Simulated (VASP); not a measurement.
# PrS2 (Fm-3m) in VASP: a series of runs, part 2 of 2

VASP 6.6.1.

### Step 3. Single point, PBE+U, collinear spin, ferromagnetic start

Contents of INCAR:

```
PREC = Accurate ; ENCUT = 600
EDIFF = 1E-6 ; ISMEAR = 0
SIGMA = 0.05 ; LREAL = F
LASPH = T ; NELM = 200
ALGO = Normal ; ISIF = 2
LWAVE = F ; LCHARG = F
ISPIN = 2 ; MAGMOM = 1 0 0
LORBIT = 11 ; LMAXMIX = 6
LDAU = T ; LDAUTYPE = 1
LDAUL = 3 -1 ; LDAUU = 8 0
LDAUJ = 0.5 0 ; LDAUPRINT = 1
GGA = PE ; NBANDS = 24
GGA_COMPAT = F
```

Contents of KPOINTS:

```
regular mesh
0
Gamma
  5 5 5
```

Contents of POSCAR:

```
PrS2
1.0
    0.0000000000      3.2356275300      3.2356275300
    3.2356275300      0.0000000000      3.2356275300
    3.2356275300      3.2356275300      0.0000000000
Pr S
1 2
Direct
    0.0000000000      0.0000000000      0.0000000000
    0.2500000000      0.2500000000      0.2500000000
    0.7500000000      0.7500000000      0.7500000000
```

Potentials or basis: VASP PAW PBE potentials, release 64 (Pr, S).

The run is started by

```bash
$ cat potpaw_PBE.64/Pr/POTCAR potpaw_PBE.64/S/POTCAR > POTCAR
$ mpirun -np 1 vasp_std > vasp.out
```

OUTCAR:

```text
PREC = Accurate
   ENCUT = 600
   EDIFF = 1E-6
   ISMEAR = 0
   LREAL = F
   LASPH = T
   NELM = 200
   ISIF = 2
   ISPIN = 2
   LORBIT = 11
   GGA = PE

 ion  position               nearest neighbor table
   1  0.000  0.000  0.000-   3 2.80   3 2.80   3 2.80   2 2.80   2 2.80   2 2.80   3 2.80   2 2.80

   2  0.250  0.250  0.250-   1 2.80   1 2.80   1 2.80   1 2.80
   3  0.750  0.750  0.750-   1 2.80   1 2.80   1 2.80   1 2.80

  LATTYP: Found a face centered cubic cell.
 ALAT       =     6.4712550600

  Lattice vectors:

 A1 = (   0.0000000000,   3.2356275300,   3.2356275300)
 A2 = (   3.2356275300,   0.0000000000,   3.2356275300)
 A3 = (   3.2356275300,   3.2356275300,   0.0000000000)

Analysis of symmetry for initial positions (statically):
=====================================================================
 Subroutine PRICEL returns:
 Original cell was already a primitive cell.

 Routine SETGRP: Setting up the symmetry group for a
 face centered cubic supercell.

 Subroutine GETGRP returns: Found 48 space group operations
 (whereof 48 operations were pure point group operations)
 out of a pool of 48 trial point group operations.

The static configuration has the point symmetry O_h .

Analysis of symmetry for dynamics (positions and initial velocities):
=====================================================================
 Subroutine PRICEL returns:
 Original cell was already a primitive cell.

 Routine SETGRP: Setting up the symmetry group for a
 face centered cubic supercell.

 Subroutine GETGRP returns: Found 48 space group operations
 (whereof 48 operations were pure point group operations)
 out of a pool of 48 trial point group operations.

The dynamic configuration has the point symmetry O_h .

Analysis of structural, dynamic, and magnetic symmetry:
=====================================================================
 Subroutine PRICEL returns:
[... 186 lines left out ...]
  free energy    TOTEN  =       -14.85925864 eV

  energy without entropy =      -14.85455104  energy(sigma->0) =      -14.85690484

 E-fermi :   5.0464     XC(G=0): -10.0037

 val. band max:        5.0390621172   @ k =  -0.2000   0.2000   0.0000
 cond. band min:       5.0985557439   @ k =   0.2000   0.2000   0.0000
 fundamental gap:      0.0594936267
 Fermi energy:         5.0463991589

 spin component 1

 k-point     1 :       0.0000    0.0000    0.0000
  band No.  band energies     occupation
      1     -29.6894      1.00000
      2     -11.6993      1.00000
      3     -11.6993      1.00000
      4     -11.6993      1.00000
      5      -7.4759      1.00000
      6      -5.2033      1.00000
[... 259 lines left out ...]
     23      11.0241      0.00000
     24      11.7667      0.00000
 Fermi energy:         5.0463991589

 spin component 2

 k-point     1 :       0.0000    0.0000    0.0000
  band No.  band energies     occupation
      1     -28.7420      1.00000
      2     -11.0238      1.00000
      3     -11.0238      1.00000
      4     -11.0238      1.00000
      5      -7.6778      1.00000
      6      -5.4673      1.00000
[... 259 lines left out ...]
     23      11.9599      0.00000
     24      12.1120      0.00000

------------------------ aborting loop because EDIFF is reached ----------------------------------------

  FORCE on cell =-STRESS in cart. coord.  units (eV):
  Direction    XX          YY          ZZ          XY          YZ          ZX
  --------------------------------------------------------------------------------------
  -------------------------------------------------------------------------------------
  Total        3.9003471      3.9003471      3.9003471     -0.0000000      0.0000000     -0.0000000
  in kB       92.2376593     92.2376593     92.2376593     -0.0000000      0.0000000     -0.0000000
  external PRESSURE =      92.2376593 kB  Pullay stress =       0.0000000 kB

 VOLUME and BASIS-vectors are now :
 -----------------------------------------------------------------------------
  energy-cutoff  :      600.00
  volume of cell :       67.75
      direct lattice vectors                 reciprocal lattice vectors
     0.000000000  3.235627530  3.235627530    -0.154529530  0.154529530  0.154529530
     3.235627530  0.000000000  3.235627530     0.154529530 -0.154529530  0.154529530
     3.235627530  3.235627530  0.000000000     0.154529530  0.154529530 -0.154529530

 POSITION                                       TOTAL-FORCE (eV/Angst)
 -----------------------------------------------------------------------------------
      0.00000      0.00000      0.00000        -0.000000      0.000000      0.000000
      1.61781      1.61781      1.61781        -0.000000     -0.000000     -0.000000
      4.85344      4.85344      4.85344         0.000000      0.000000      0.000000
 -----------------------------------------------------------------------------------
    total drift:                               -0.000000      0.000000      0.000000

  FREE ENERGIE OF THE ION-ELECTRON SYSTEM (eV)
  ---------------------------------------------------
  free  energy   TOTEN  =       -14.8592586376 eV

  energy  without entropy=      -14.8545510360  energy(sigma->0) =      -14.85690484

 total charge

# of ion       s       p       d       f       tot
--------------------------------------------------
    1        1.962   5.378   0.515   2.110   9.965
    2        1.355   2.394   0.000   0.000   3.750
    3        1.355   2.394   0.000   0.000   3.750
--------------------------------------------------
tot          4.673  10.166   0.515   2.110  17.464

 magnetization (x)

# of ion       s       p       d       f       tot
--------------------------------------------------
    1       -0.019  -0.050   0.002   2.025   1.958
    2       -0.008  -0.169   0.000   0.000  -0.176
    3       -0.008  -0.169   0.000   0.000  -0.176
--------------------------------------------------
tot         -0.034  -0.388   0.002   2.025   1.605
```

OSZICAR:

```text
N       E                     dE             d eps       ncg     rms          rms(c)
DAV:   1     0.193749028868E+03    0.19375E+03   -0.11244E+04  1248   0.194E+03
DAV:   2     0.222913666967E+01   -0.19152E+03   -0.17030E+03  1560   0.311E+02
[... 34 lines left out ...]
DAV:  37    -0.148593249096E+02   -0.23220E-03   -0.25109E-04  1544   0.167E-01    0.192E-01
DAV:  38    -0.148592551359E+02    0.69774E-04   -0.11779E-04  1656   0.543E-02    0.179E-01
DAV:  39    -0.148592783327E+02   -0.23197E-04   -0.36745E-05  1576   0.860E-02    0.120E-01
DAV:  40    -0.148592595690E+02    0.18764E-04   -0.54621E-05  1608   0.971E-02    0.409E-02
DAV:  41    -0.148592565049E+02    0.30641E-05   -0.69574E-05  1712   0.495E-02    0.213E-02
DAV:  42    -0.148592587624E+02   -0.22575E-05   -0.46626E-06   696   0.130E-02    0.305E-02
DAV:  43    -0.148592586376E+02    0.12480E-06   -0.14777E-06  1008   0.185E-02
   1 F= -.14859259E+02 E0= -.14856905E+02  d E =-.470760E-02  mag=     1.5782
```

It took 2.7 min on 1 thread of Intel Xeon 8481C, shared host; peak memory 0.31 GiB.

What came out:

| Property | Result |
| --- | --- |
| Free energy | -14.8593 eV |
| Pressure | 9.2 GPa |
| Net moment | 1.58 μB per cell |
| Site moments | Pr +1.96; S -0.18 μB |
| Valence electrons inside the program's atomic spheres | Pr 9.96; S 3.75 |

Levels at points of the mesh, in eV from the Fermi level:
Spin up:
| k point | band 11 | band 12 | band 13 | band 14 | band 15 | band 16 |
| --- | --- | --- | --- | --- | --- | --- |
| (0.00, 0.00, 0.00) | -0.89 | -0.89 | 1.12 | 1.12 | 1.12 | 2.75 |
Spin down:
| k point | band 10 | band 11 | band 12 | band 13 | band 14 | band 15 |
| --- | --- | --- | --- | --- | --- | --- |
| (0.00, 0.00, 0.00) | -0.02 | -0.02 | -0.02 | 3.04 | 3.04 | 5.79 |

Eigenvalues of the final occupation matrices:
```csv
site,spin,trace,eigenvalues
site 1 f,1,2.07,0.00 0.00 0.00 0.03 0.68 0.68 0.68
site 1 f,2,0.04,0.00 0.00 0.00 0.00 0.00 0.00 0.02
```

Caveat: the magnetic or orbital state may not be the lowest; the cell stands under pressure; spin-orbit coupling is left out, which moves the levels of the heavy elements.
